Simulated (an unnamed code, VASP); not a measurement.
# AlPt (Al-Pt-Pt-Al stack, (111) layers) in two plane-wave programs, part 2 of 2

Aim: how closely do two programs agree when they are given the same cell, functional and k mesh? The cell is taken from a series of runs on this material, whose earlier steps may have relaxed, scaled, displaced or heated it; both programs get it as it stands.

VASP 6.6.1 and the unnamed code.

So far: Set-up; VASP: zone-centre phonons, PBEsol.

### Step 3. The unnamed code: zone-centre phonons, PBEsol

Level of this step: the unnamed code beside VASP: Kohn-Sham DFT, plane waves, PBEsol (unnamed code).

The unnamed code runs on its PAW soft_1 files.

The same cell, functional, mesh and smearing now go to the unnamed code, which takes its cutoff from its data sets.

input.yaml

```yaml
crystal:
  lattice:
    - [2.7676049427, 0.0, 0.0]
    - [-1.3838024714, 2.396816188, 0.0]
    - [0.0, 0.0, 37.3792790878]
  atoms:
    - { symbol: Al, position: [0.0, 0.0, 0.15001205] }
    - { symbol: Pt, position: [0.3333333333, 0.6666666667, 0.2051305778] }
    - { symbol: Pt, position: [0.6666666667, 0.3333333333, 0.2707919235] }
    - { symbol: Al, position: [0.0, 0.0, 0.3259104513] }
  periodic: [true, true, false]
kpoints:
  mp_grid: { grid: [6, 6, 1] }
hamiltonian:
  xc: pbesol
  pseudopotentials: { kind: paw, paw: { folder: soft_1 }, xc_functional: pbe }
scf:
  occupations: { method: methfessel_paxton, width: 0.2 }
output:
  eigenvalues: true
phonons:
  method: dfpt
  qmesh: [2, 2, 1]
  temperatures: { t_max: 1000, t_step: 50 }
  qpath:
    path:
      - [0.0, 0.0, 0.0]
      - [0.5, 0.0, 0.0]
      - [0.33333333, 0.33333333, 0.0]
      - [0.0, 0.0, 0.0]
    npoints: 10
```

The run is started by

```sh
$ dft run input.yaml --threads 4 --pin off --max-ram 12288MiB --backend cpu --events-out ev --progress --plain --runs-dir out
```

Numbers of over 12 decimals in the logs are rounded to 6 here.

What it wrote:

```text
Warning: crystal.symmetry: narrowed to the stabiliser of the run's FFT grids — unitary ops 12 → 6. A phonons.method: dfpt run fills in the rows of the dynamical matrix that it does not solve by its symmetry operations, which is exact only for operations that map its FFT grids onto themselves: filled in by any other, the frequencies could depend on the order in which like atoms are typed, or, by more than the grids' own error, on where the crystal sits among the grids' points. Excluded: 6 operations. The run can therefore solve more perturbations, solve them on more k-points, or both, and cost more. [rest of the remark cut]
Engine: dft, aarch64-unknown-linux-gnu
Pseudopotentials: kind: paw
Pseudopotential: Al, paw, valence charge 3, recommended cutoff 420 eV (normal), soft_1/Al.paw
Pseudopotential: Pt, paw, valence charge 18, recommended cutoff 420 eV (normal), soft_1/Pt.paw
Functional definition: PBEsol
  exchange = pbesol_x
  correlation = pbesol_c
Crystal: 4 atoms, lattice volume = 247.953 Å³
Basis set: ecut = 420 eV, 4877 PW (Γ), exchange–correlation on 40×40×500 points (8 copies of the dense FFT grid, shifted against one another)
Bands: 26, of which v1, the nominal top of the filled ones, is band 21 counted from 1 (20 counted from 0)
Symmetry: 12 space group operations
k-points: 7 of 36 (irreducible under 6 space group operations, time reversal used)
Non-local potential: Al, projectors of the file, l = 0: 2, l = 1: 2, l = 2: 1
Non-local potential: Pt, projectors of the file, l = 0: 3, l = 1: 2, l = 2: 2, l = 3: 1
PAW form: soft (Blöchl's): semilocal exchange-correlation on the pseudo side does not see the compensation charge
PAW frozen core: Al, regenerated for the run's functional, and the local potential with it (the file was generated under x = pbe(κ = 0.804, μ = 0.219515), c = pbe(β = 0.066725))
PAW frozen core: Pt, regenerated for the run's functional, and the local potential with it (the file was generated under x = pbe(κ = 0.804, μ = 0.219515), c = pbe(β = 0.066725))
PAW one-centre angular grid: Al, 110 points (default); XC on 64 Gauss nodes
PAW one-centre angular grid: Pt, 590 points (default); XC on 64 Gauss nodes
Initial density: superposition of atomic densities (neutral atoms: chi_scale 0, normalization atom)
Initial wavefunctions: pseudopotential atomic-orbital guess
Functional: x = pbesol(κ = 0.804, μ = 0.123457), c = pbesol(β = 0.046)
SCF iter   1: F=—  HF=-25822.662364 eV  |F-HF|=—  |Δ(HF+E_count)|=         —  Δρ=4.69e-2  dr2=1.22e1  ethr=3.10e-3  ⟨swp⟩=14.1  Hψ=1578  notcnv=0
preconditioner: auto → Resta (q_TF=auto, 2.029 Å⁻¹)  ε∞=4.1  [insulator: Δε(μ)=0.560 eV  Ē_g=6.853 eV  σ=0.200 eV  W_gap=1.06  n_scr=24 (ndim 8)  ℏωp=12.0 eV  f_vac=0.698  D(μ)=-0.25/eV (n_scr^D=0)  ε∞_Penn≈4.1  vacuum switching on, ρ_ref=3.4e-3 e/Å³]
SCF iter   2: F=—  HF=-25822.556189 eV  |F-HF|=—  |Δ(HF+E_count)|=   1.06e-1  S|Δr|=    0.00e0  Δρ=2.99e-2  dr2=2.04e1  ethr=3.10e-3  ⟨swp⟩=5.4  Hψ=644  notcnv=0  defer=1
preconditioner: auto → LDOS  [insulator: Δε(μ)=0.445 eV  Ē_g=8.159 eV  σ=0.200 eV  W_gap=0.69  n_scr=24 (ndim 8)  ℏωp=12.0 eV  f_vac=0.698  D(μ)=1.44/eV (n_scr^D=12)  ε∞_Penn≈3.2  β→1.0]
SCF iter   3: F=—  HF=-25820.991505 eV  |F-HF|=—  |Δ(HF+E_count)|=    1.56e0  S|Δr|=    0.00e0  Δρ=1.20e-2  dr2=2.04e0  ethr=3.10e-3  ⟨swp⟩=4.4  Hψ=381  notcnv=0  defer=1
SCF iter   4: F=—  HF=-25820.822121 eV  |F-HF|=—  |Δ(HF+E_count)|=   1.69e-1  S|Δr|=    0.00e0  Δρ=2.99e-3  dr2=7.10e-2  ethr=3.10e-3  ⟨swp⟩=3.0  Hψ=354  notcnv=0  defer=1
SCF iter   5: F=—  HF=-25820.821337 eV  |F-HF|=—  |Δ(HF+E_count)|=   7.84e-4  S|Δr|=    0.00e0  Δρ=1.02e-3  dr2=1.03e-2  ethr=1.69e-4  ⟨swp⟩=3.6  Hψ=432  notcnv=0  defer=1
SCF iter   6: F=—  HF=-25820.820121 eV  |F-HF|=—  |Δ(HF+E_count)|=   1.22e-3  S|Δr|=    0.00e0  Δρ=4.76e-4  dr2=1.45e-3  ethr=2.44e-5  ⟨swp⟩=2.6  Hψ=350  notcnv=0  defer=1
SCF iter   7: F=—  HF=-25820.820507 eV  |F-HF|=—  |Δ(HF+E_count)|=   3.86e-4  S|Δr|=    0.00e0  Δρ=5.62e-4  dr2=1.80e-3  ethr=3.46e-6  ⟨swp⟩=3.6  Hψ=452  notcnv=0  defer=1
SCF iter   8: F=—  HF=-25820.820058 eV  |F-HF|=—  |Δ(HF+E_count)|=   4.49e-4  S|Δr|=    0.00e0  Δρ=2.18e-4  dr2=2.49e-4  ethr=3.46e-6  ⟨swp⟩=2.6  Hψ=305  notcnv=0  defer=1
SCF iter   9: F=—  HF=-25820.820024 eV  |F-HF|=—  |Δ(HF+E_count)|=   3.47e-5  S|Δr|=    0.00e0  Δρ=2.84e-5  dr2=1.85e-6  ethr=5.94e-7  ⟨swp⟩=3.1  Hψ=384  notcnv=0  defer=1
SCF iter  10: F=—  HF=-25820.819980 eV  |F-HF|=—  |Δ(HF+E_count)|=   4.40e-5  S|Δr|=    0.00e0  Δρ=9.01e-6  dr2=9.68e-8  ethr=4.41e-9  ⟨swp⟩=4.1  Hψ=505  notcnv=0  defer=1
SCF iter  11: F=—  HF=-25820.819980 eV  |F-HF|=—  |Δ(HF+E_count)|=   1.13e-7  S|Δr|=    0.00e0  Δρ=3.33e-6  dr2=5.53e-8  ethr=2.30e-10  ⟨swp⟩=3.4  Hψ=419  notcnv=0  defer=1
SCF iter  12: F=—  HF=-25820.819980 eV  |F-HF|=—  |Δ(HF+E_count)|=   8.17e-9  S|Δr|=    0.00e0  Δρ=6.23e-7  dr2=1.44e-9  ethr=1.32e-10  ⟨swp⟩=3.0  Hψ=358  notcnv=0  defer=1
SCF iter  13: F=—  HF=-25820.819980 eV  |F-HF|=—  |Δ(HF+E_count)|=   2.86e-9  S|Δr|=    0.00e0  Δρ=2.79e-7  dr2=9.09e-11  ethr=3.42e-12  ⟨swp⟩=4.0  Hψ=495  notcnv=0  defer=1
SCF iter  14: F=—  HF=-25820.819980 eV  |F-HF|=—  |Δ(HF+E_count)|=  8.37e-10  S|Δr|=    0.00e0  Δρ=8.47e-8  dr2=5.19e-11  ethr=1.00e-12  ⟨swp⟩=2.4  Hψ=344  notcnv=0  defer=1
SCF iter  15: F=-25820.819980 eV  HF=-25820.819980 eV  |F-HF|=9.46e-11  |Δ(HF+E_count)|=  3.64e-10  S|Δr|=    0.00e0  Δρ=2.90e-8  dr2=1.05e-12  ethr=1.00e-12  ⟨swp⟩=14.4  Hψ=1630  notcnv=0
SCF 1 converged in 15 iterations: F = -25820.819980 eV  dr2 = 1.05e-12
  greatest PAW one-centre occupation: 1.000 electrons in one spin orbital (limit 2), on the Pt atom at site 2 (counted from 0), in its partial waves of l = 0
phonons: the bands overlap, so this run is a metal and interpolates without the dipole-dipole term. If the crystal is really an insulator or semiconductor, its LO-TO splitting is missing
NSCF: frozen V_eff on 7 k-points
WARN: eigensolver did not converge (k=1): 1 band(s) unlocked after 2 eigensolves, warm-restarted (20 sweeps on the last) at ethr=2.20e-12 eV (storage-precision floor; scheduled 1.00e-12 eV) (lowest unlocked band 25, counted from 0; max residual 1.22e-4 eV among the unlocked bands, 1.22e-4 eV over every band; other slots of this pass that fall short are told together in one closing line; warning suppressed until the next SCF loop or pass starts)
WARN: eigensolver did not converge in 2 slots of this pass, the one above among them; of largest residual over every band (k=1): 1 band(s) unlocked (lowest unlocked band 25, counted from 0; max residual 1.22e-4 eV among the unlocked bands, 1.22e-4 eV over every band); of lowest unlocked band (k=1): band 25
NSCF: frozen V_eff on 13 k-points
DFPT response loops at q = (0, 0, 0) (fractional): preconditioner auto → none (partly filled bands, converged f_vac=0.706); β = 0.50; Broyden in place of MSR1
NSCF: frozen V_eff on 26 k-points
DFPT response loops at q = (0, -0.5, 0) (fractional): mixed as the last ones told, above
SCF converged after 15 iterations
Stability not checked: this state was not tested for a lower state beside it, because cold or Methfessel-Paxton smearing, or corrected tetrahedra, fill the levels in a way that the test cannot read (fill_not_monotonic; see scf.lower_state_search)
Free energy (F): -25820.819980 eV
Harris-Foulkes:  -25820.819980 eV  (|F-HF|=9.46e-11)
Internal energy: -25820.809134 eV  (E = F + TS)
E sigma→0 (E₀):  -25820.817268 eV
Entropy (-TS):   -0.010845 eV (-2.711 meV/atom)
Fermi energy:    -4.440973 eV
--- Per-component energies (eV) ---
  E_band       = -1321.138977
  E_kinetic    = 1241.701538
  E_local      = -180486.620333  (includes V_loc(G=0)·N_el)
  E_nonlocal   = 434.257541
  E_hartree    = 89369.684065
  E_xc         = -537.557171
  E_vxc        = -601.449748  (∫ρ·V_xc dr)
  E_paw        = -19605.860106  (= ΣΔE_a)
  E_vpaw       = -648.398173  (= ΣTr[D̂ρ^β])
  E_aug_tail   = 0.002217  (compensation charges beyond the density's cutoff)
  E_ewald      = 83762.970774
  E_core_change = 0.612341  (= ΣΔE_core)
  E_smearing   = -0.010845  (= −TS)
  E_closure    = -0.000000  (closes the sum)
  Σ components = -25820.819980   (vs F -25820.819980, Δ=0.00e0)
--- Band table (eV; the first three rows and the last of 7) ---
  k-point 0: bands = [... 17 lower, -7.5267, -6.3604, -6.3457, -6.3457, -5.7448, -5.7448, -1.3621 (-1.3621°), -0.7796, ... 1 higher]
  k-point 1: bands = [... 17 lower, -7.4639, -7.1793, -6.6227, -6.2248, -5.7947, -4.0096, -0.8304 (-0.8305°), 0.0481, ... 1 higher]
  k-point 2: bands = [... 17 lower, -6.3160, -6.2154, -5.6126, -5.4551, -5.1175, -2.5782, -1.4217, -0.8061, ... 1 higher]
  k-point 6: bands = [... 17 lower, -7.1109, -4.3963, -4.3963, -3.9565, -3.9565, -2.8973, -2.4815, -0.0444, ... 1 higher]
  ° read free of the cell's end (the report's vacuum.weakly_bound_levels)
--- Phonons (Γ-DFPT): 8 representative perturbations + reference (Σ response iterations 46) ---
  ASR residual: 5.286e-5 → 0.000e0 eV/Å²; symmetrization residual: 1.651e-5 eV/Å²
  The last average, over the group as it would stand without the narrowing to the FFT grids, took up to 9.343e-6 eV/Å² of the zone centre's force constants
  ASR residual per site (eV/Å²): 1.60e-5 5.24e-5 5.29e-5 1.94e-6
  Γ frequencies (cm⁻¹): 0.00 0.00 0.00 35.71 35.71 105.53 109.47 109.47 110.30 110.30 259.35 261.50
--- Phonons (arbitrary-q DFPT): 2 irreducible q on the 2×2×1 mesh ---
  q = [0.0000, 0.0000, 0.0000] (star 1, of the zone-centre solve; hermiticity 3.48e-6, symmetrization 2.10e-11, taken by the last average 9.86e-7): -0.00 -0.00 0.00 35.71 35.71 105.53 109.47 109.47 110.30 110.30 259.35 261.50
  q = [0.0000, -0.5000, 0.0000] (star 3, 12 solved perturbations on 13 of 36 k-point pairs; hermiticity 1.15e-5, symmetrization 3.53e-5, taken by the last average 3.70e-7): 84.52 102.96 105.15 107.20 162.13 171.65 215.96 217.31 218.14 218.92 358.27 364.51
  sum rule: each row above includes the acoustic sum rule's correction from the zone centre's row sums; it moved no ω² by more than (0.40 cm⁻¹)²
  mesh force constants: q→R imaginary residual 1.30e-17; ASR residual 5.286e-5 → 0.000e0 eV/Å²; symmetrization residual 1.243e-14 eV/Å²
  interpolated dispersion: 31 rows × 12 modes
  density of states and harmonic sums: on the 26×26×1 q-mesh, interpolated from the force constants of a 2×2×1 supercell (no non-analytic term)
  largest difference from the sums on the solved wave vectors: F 1.04e-1 eV, S 1.67e-4 and C_V 6.27e-5 eV/K
  zero-point energy: 0.131450 eV/cell   skipped modes (ω ≤ 0): 5, of them read as no rigid motion or as one in doubt: 2 (1.775e-2 modes/cell left out, lowest -7.01 cm⁻¹)   left out of the sums: 1.85e-3 of the cell's modes: C_V's classical limit lies that fraction below 3 k_B per atom; for a crystal, a wire or a layer, F and S can be off by more, and a phonons.interpolated_qmesh denser along its periods is the remedy for the sampling
```

It took 69 s on 4 threads of Arm Neoverse V1, shared host; peak memory 0.89 GiB.

### Step 4. Side by side

Known differences besides the potentials themselves: the unnamed code cuts the interaction across the vacuum, VASP repeats the sheet without a dipole correction; VASP's run holds the zone centre alone; the data sets hold 42 valence electrons in the unnamed code (on its PAW soft_1 files) and 26 in VASP; the cutoff is 420 eV in the unnamed code and 500 eV in VASP; the unnamed code makes its cores anew for this functional, VASP keeps those of its PBE data sets. Total energies have different zeros and are not compared.

Both answers:

```csv
quantity,unnamed code,VASP,difference
optical mode 1 to 2 (cm⁻¹),35.7,35.6,+0.1
optical mode 3 (cm⁻¹),105.5,105.5,+0.06 %
optical mode 4 to 5 (cm⁻¹),109.5,110.2,-0.66 %
optical mode 6 to 7 (cm⁻¹),110.3,111.0,-0.66 %
optical mode 8 (cm⁻¹),259.4,261.3,-0.75 %
optical mode 9 (cm⁻¹),261.5,263.6,-0.80 %
```

Modes are paired by rising frequency, not by their patterns, so a pair may set unlike modes beside each other; they are those without the splitting of longitudinal modes. Where the cell holds vacuum, a pressure given here is an average over it and none of the material.

### Step 5. Summary of results

```json
{
 "r.m.s. difference of the optical zone-centre modes, each program's sorted by frequency (zone-centre phonons, PBEsol)": "1.1 cm⁻¹",
 "difference in optical mode 9 (zone-centre phonons, PBEsol)": "-0.8 %"
}
```

In words: The r.m.s. difference of the optical zone-centre modes, each program's sorted by frequency is 1.1 cm⁻¹ (zone-centre phonons, PBEsol). The data sets hold unlike numbers of valence electrons (42 in the unnamed code and 26 in VASP), so part of the differences may come from the potentials. Among the rows given in per cent, the largest difference of the zone-centre phonons, PBEsol pair is in optical mode 9, -0.8 %. Such differences can come from data sets, numerical settings and the points named under the comparisons, not from the functional's error against experiment.

[Lines on the potential files, build, host, timing and source positions are cut from VASP's logs without a mark.]

[Logs are printed without paths, hosts, clocks, repeated set-up lines and the standing remarks that a program may print on its own settings, such as how far it seeks lower states.]

[Hosts, paths, dates, database ids (printed as entryN), source tags and the programs' standing remarks are cut or masked in the printed files.]

[VASP runs that did not converge can be left out without a line of their own.]
